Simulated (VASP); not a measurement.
Take GeO2 (rutile), without spin-orbit terms, in VASP with PAW potentials, and its band gap.

**Question.** One run gives 2.28 eV. Which level is it?
(A) PBEsol (own cell)
(B) SCAN (own cell)
(C) PBE (own cell)
(D) LDA (own cell)

**Answer.** B, SCAN (own cell).  The others give 1.19 (PBE (own cell)), 1.57 (PBEsol (own cell)), 1.83 (LDA (own cell)).

Only levels that ran to the end are used. Left out are those held back, those with too coarse a band path, GW runs whose mesh misses a band edge, hybrids' fits of cells that aren't cubic and levels without matching references; a question may draw on a part of the rest.

The compound is GeO2 in the rutile structure.
